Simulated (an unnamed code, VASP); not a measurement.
# CaCu2O3: VASP beside the unnamed code

One calculation is typed for both programs; each brings its own data sets and cutoff. How far apart do they land? The cell is taken from a series of VASP runs on this material, whose earlier steps may have relaxed, scaled or displaced it; both programs get it as it stands.

Program: the unnamed code. Level of theory: plane waves, with VASP 6.6.1 beside it; single point at r2SCAN with rVV10 and electric field gradients at r2SCAN with rVV10. Results are calculated unless marked as measured.

## (1) Set-up

Symmetry: Pmmn, No. 59, orthorhombic system. The conventional cell has a = 4.054 Å, b = 10.231 Å, c = 3.458 Å, α = 90.00°, β = 90.00°, γ = 90.00°. Nearest to Ca lie 6 O at 2.25 to 2.51 Å. Nearest to Cu lie 4 O at 1.86 to 2.03 Å. O has 2 Cu at 1.86 Å and 2 Ca at 2.25 Å nearest. Nearest to O lie 3 Cu at 1.89 to 2.03 Å and 2 Ca at 2.37 to 2.51 Å. Farther neighbours and most contacts between anions are not listed.

## (2) the unnamed code: single point, r2SCAN with rVV10

The unnamed code runs on its default PAW (the set named soft_2) files.

With cell and atoms fixed, the geometry can't cause a difference; cores, projectors, grids and the points listed under the comparison can.

input.yaml reads:

```yaml
crystal:
  lattice:
    - [4.0537761648, 0.0, 0.0]
    - [0.0, 10.2307341413, 0.0]
    - [0.0, 0.0, 3.457659227]
  atoms:
    - { symbol: Ca, position: [0.0, 0.0, 0.3649935645] }
    - { symbol: Ca, position: [0.5, 0.5, 0.6350064355] }
    - { symbol: Cu, position: [0.0, 0.665739622, 0.1324772355] }
    - { symbol: Cu, position: [0.0, 0.334260378, 0.1324772355] }
    - { symbol: Cu, position: [0.5, 0.834260378, 0.8675227645] }
    - { symbol: Cu, position: [0.5, 0.165739622, 0.8675227645] }
    - { symbol: O, position: [0.5, 0.0, 0.6449507537] }
    - { symbol: O, position: [0.0, 0.5, 0.3550492463] }
    - { symbol: O, position: [0.0, 0.1682634275, 0.8936728481] }
    - { symbol: O, position: [0.5, 0.6682634275, 0.1063271519] }
    - { symbol: O, position: [0.5, 0.3317365725, 0.1063271519] }
    - { symbol: O, position: [0.0, 0.8317365725, 0.8936728481] }
hamiltonian:
  xc: r2scan
  pseudopotentials: { kind: paw }
  dispersion: rvv10
kpoints:
  mp_grid: { grid: [7, 3, 8] }
scf:
  occupations: { method: tetrahedron }
output:
  forces: true
  stress: true
```

Run with:

```sh
$ dft run input.yaml --threads 4 --pin off --max-ram 9216MiB --backend cpu --events-out ev --progress --plain --runs-dir out
```

Numbers of over 12 decimals in the logs are rounded to 6 here.

Log:

```text
Warning: output.forces, output.stress, relax.cell or npt_langevin: where a Kohn–Sham band that disperses or a degenerate level is filled in part under the method tetrahedron, the forces or the stress that this run publishes need not agree with its energy (scf.occupations.method in the input reference, under Limitations); prefer a smearing scheme for the forces or the stress
band count auto-derived: 81 (N_el = 132.0; filled up to band 66; 80 by the electrons, moments and atoms)
Engine: dft, aarch64-unknown-linux-gnu
Pseudopotentials: kind: paw
Pseudopotential: Ca, paw, valence charge 10, recommended cutoff 500 eV (meta_gga), Ca.paw
Pseudopotential: Cu, paw, valence charge 19, recommended cutoff 500 eV (meta_gga), Cu.paw
Pseudopotential: O, paw, valence charge 6, recommended cutoff 500 eV (meta_gga), O.paw
Functional definition: r2SCAN+rVV10
  parameter k0 = 0.174
  parameter k1 = 0.065
  parameter a1 = 4.9479
  exchange = r2scan_x(k0 = k0, k1 = k1, a1 = a1)
  correlation = r2scan_c + rvv10(11.95, 0.0093)
Crystal: 12 atoms, lattice volume = 143.400 Å³
Basis set: ecut = 500 eV, 3659 PW (Γ), exchange–correlation on 144×360×120 points (64 copies of the dense FFT grid, shifted against one another)
Bands: 81, of which v1, the nominal top of the filled ones, is band 66 counted from 1 (65 counted from 0)
Symmetry: 8 space group operations
Space group: Pmmn (ITA 59), of the structure as read, at distance tolerance 5.2e-5 Å
k-points: 40 of 168
Non-local potential: Ca, projectors of the file, l = 0: 3, l = 1: 2, l = 2: 2
Non-local potential: Cu, projectors of the file, l = 0: 3, l = 1: 2, l = 2: 3, l = 3: 1
Non-local potential: O, projectors of the file, l = 0: 2, l = 1: 2, l = 2: 1
PAW form: soft (Blöchl's): semilocal exchange-correlation on the pseudo side does not see the compensation charge
rVV10 density: all electrons in the spheres
PAW frozen core: Ca, regenerated for the run's functional (the file was generated under x = pbe(κ = 0.804, μ = 0.219515), c = pbe(β = 0.066725))
PAW frozen core: Cu, regenerated for the run's functional (the file was generated under x = pbe(κ = 0.804, μ = 0.219515), c = pbe(β = 0.066725))
PAW frozen core: O, regenerated for the run's functional (the file was generated under x = pbe(κ = 0.804, μ = 0.219515), c = pbe(β = 0.066725))
PAW one-centre angular grid: Ca, 302 points (default); XC on 160 Gauss nodes
PAW one-centre angular grid: Cu, 590 points (default); XC on 160 Gauss nodes
PAW one-centre angular grid: O, 302 points (default); XC on 160 Gauss nodes
Initial density: superposition of atomic densities (neutral atoms: chi_scale 0, normalization atom), corrected by the library's trained network
Initial wavefunctions: pseudopotential atomic-orbital guess
Functional: x = r2scan, c = r2scan + rvv10(b = 11.95, C = 0.0093); τ floored in thin density (d = 2e-4 eV/Å³)
SCF iter   1: F=—  HF=-33575.163870 eV  |F-HF|=—  |Δ(HF+E_count)|=         —  Δρ=1.89e-2  dr2=3.00e-1  dr2_τ=2.95e-1  ethr=1.77e-3  ⟨swp⟩=6.3  Hψ=13006  notcnv=0  defer=105
preconditioner: auto → Kerker (q_TF=auto, 2.691 Å⁻¹)  [metal: no gap  n_scr=56 (ndim 8)  ℏωp=30.4 eV  f_vac=0.029]
SCF iter   2: F=—  HF=-33575.366182 eV  |F-HF|=—  |Δ(HF+E_count)|=   2.02e-1  Δρ=8.71e-3  dr2=8.59e-2  dr2_τ=4.04e-3  ethr=2.28e-4  ⟨swp⟩=3.1  Hψ=6727  notcnv=0  defer=283
SCF iter   3: F=—  HF=-33575.341945 eV  |F-HF|=—  |Δ(HF+E_count)|=   2.42e-2  Δρ=6.08e-3  dr2=3.82e-2  dr2_τ=1.61e-3  ethr=6.51e-5  ⟨swp⟩=2.1  Hψ=4717  notcnv=0  defer=283
SCF iter   4: F=—  HF=-33575.335262 eV  |F-HF|=—  |Δ(HF+E_count)|=   6.68e-3  Δρ=2.30e-3  dr2=7.52e-3  dr2_τ=1.65e-4  ethr=2.90e-5  ⟨swp⟩=2.4  Hψ=3244  notcnv=0  defer=283
SCF iter   5: F=—  HF=-33575.333683 eV  |F-HF|=—  |Δ(HF+E_count)|=   1.58e-3  Δρ=6.72e-4  dr2=7.46e-4  dr2_τ=2.68e-5  ethr=5.70e-6  ⟨swp⟩=2.8  Hψ=4465  notcnv=0  defer=283
SCF iter   6: F=—  HF=-33575.333607 eV  |F-HF|=—  |Δ(HF+E_count)|=   7.63e-5  Δρ=2.38e-4  dr2=1.05e-4  dr2_τ=8.80e-6  ethr=5.65e-7  ⟨swp⟩=2.9  Hψ=5334  notcnv=0  defer=283
SCF iter   7: F=—  HF=-33575.333593 eV  |F-HF|=—  |Δ(HF+E_count)|=   1.36e-5  Δρ=1.04e-4  dr2=1.54e-5  dr2_τ=1.35e-6  ethr=7.94e-8  ⟨swp⟩=2.6  Hψ=4979  notcnv=0  defer=283
SCF iter   8: F=—  HF=-33575.333595 eV  |F-HF|=—  |Δ(HF+E_count)|=   2.14e-6  Δρ=6.99e-5  dr2=8.59e-6  dr2_τ=2.52e-7  ethr=1.16e-8  ⟨swp⟩=2.2  Hψ=5088  notcnv=0  defer=283
SCF iter   9: F=—  HF=-33575.333596 eV  |F-HF|=—  |Δ(HF+E_count)|=   7.70e-7  Δρ=1.76e-5  dr2=4.83e-7  dr2_τ=3.75e-8  ethr=6.50e-9  ⟨swp⟩=2.6  Hψ=4772  notcnv=0  defer=283
SCF iter  10: F=—  HF=-33575.333596 eV  |F-HF|=—  |Δ(HF+E_count)|=   4.48e-7  Δρ=6.18e-6  dr2=1.25e-7  dr2_τ=3.15e-9  ethr=7.58e-11  ⟨swp⟩=8.0  Hψ=14236  notcnv=0
SCF iter  11: F=-33575.333597 eV  HF=-33575.333597 eV  |F-HF|=1.35e-8  |Δ(HF+E_count)|=   1.79e-7  Δρ=2.48e-6  dr2=2.17e-8  dr2_τ=4.76e-10  ethr=7.58e-11  ⟨swp⟩=4.0  Hψ=9473  notcnv=0
SCF 1 converged in 11 iterations: F = -33575.333597 eV  dr2 = 2.17e-8
  greatest PAW one-centre occupation: 1.000 electrons in one spin orbital (limit 2), on the Cu atom at site 5 (counted from 0), in its partial waves of l = 0
SCF converged after 11 iterations
Stability not checked: this state was not tested for a lower state beside it, because cold or Methfessel-Paxton smearing, or corrected tetrahedra, fill the levels in a way that the test cannot read (fill_not_monotonic; see scf.lower_state_search)
Free energy (F): -33575.333597 eV
Harris-Foulkes:  -33575.333597 eV  (|F-HF|=1.35e-8)
Internal energy: -33575.333612 eV  (E = F + TS)
E sigma→0 (E₀):  -33575.333597 eV
Entropy (-TS):   0.000015 eV (0.001 meV/atom)
Fermi energy:    10.090221 eV
--- Per-component energies (eV) ---
  E_band       = -2234.388574
  E_kinetic    = 2802.509921
  E_local      = -23847.561931  (includes V_loc(G=0)·N_el)
  E_nonlocal   = 1991.151578
  E_hartree    = 10261.011764
  E_xc         = -1040.575397
  E_vxc        = -1513.595404  (∫ρ·V_xc dr)
  E_paw        = -9389.221644  (= ΣΔE_a)
  E_vpaw       = -2287.434982  (= ΣTr[D̂ρ^β])
  E_aug_tail   = 0.004874  (compensation charges beyond the density's cutoff)
  E_vtau       = 98.518197  (kinetic-family band-sum trace: ∫τ·v_τ [+ j·A + Jᵃ·Aᵃ] dr)
  E_ewald      = -14350.815370
  E_core_change = -1.837408  (= ΣΔE_core)
  E_smearing   = 0.000015  (= −TS)
  E_closure    = -0.000000  (closes the sum)
  Σ components = -33575.333597   (vs F -33575.333597, Δ=0.00e0)
--- Forces (eV/Å), atoms counted from 1 ---
  atom   1  Ca     0.00000000     0.00000000     0.04223674
  atom   2  Ca     0.00000000     0.00000000    -0.04223674
  atom   3  Cu     0.00000000     0.06460364    -0.07833210
  atom   4  Cu     0.00000000    -0.06460364    -0.07833210
  atom   5  Cu     0.00000000    -0.06460364     0.07833210
  atom   6  Cu     0.00000000     0.06460364     0.07833210
  atom   7  O      0.00000000     0.00000000    -0.01844952
  atom   8  O      0.00000000     0.00000000     0.01844952
  atom   9  O      0.00000000    -0.01972491     0.03816701
  atom  10  O      0.00000000    -0.01972491    -0.03816701
  atom  11  O      0.00000000     0.01972491    -0.03816701
  atom  12  O      0.00000000     0.01972491     0.03816701
  max |Σ_I F_I| component: 6.94e-18 eV/Å
--- Stress (GPa, compression-positive) ---
       -1.489936       0.000000       0.000000
        0.000000      -1.927522       0.000000
        0.000000       0.000000      -0.583252
  P = ⅓ Tr σ = -1.3336 GPa (-13.336 kbar)
--- Band table (eV; the first three rows and the last of 40) ---
  k-point 0: bands = [... 62 lower, 8.4379, 8.6299, 8.7879, 9.0345, 9.0738, 9.0787, 12.4459, 13.7554, ... 11 higher]
  k-point 1: bands = [... 62 lower, 8.4295, 8.6405, 8.8800, 8.9463, 9.0287, 9.0749, 12.7564, 14.0721, ... 11 higher]
  k-point 2: bands = [... 62 lower, 8.4127, 8.6635, 8.7762, 8.9040, 9.0921, 9.1932, 13.5474, 14.8266, ... 11 higher]
  k-point 39: bands = [... 62 lower, 8.7658, 8.7875, 10.5369, 10.5534, 10.9322, 10.9946, 14.0156, 14.0601, ... 11 higher]
```

Elapsed: 49 s, on 4 threads of Arm Neoverse N1, shared host; peak memory 1.3 GiB; 3.2 min of CPU time.

The run ends at a pressure of -1.33 GPa, with forces up to 0.10 eV/Å.

(Part 1 of 3 ends here.)

[Lines on the potential files, build, host, timing and source positions are cut from VASP's logs without a mark.]

[Logs are printed without paths, hosts, clocks, repeated set-up lines and the standing remarks that a program may print on its own settings, such as how far it seeks lower states.]

[Hosts, paths, dates, database ids (printed as entryN), source tags and the programs' standing remarks are cut or masked in the printed files.]
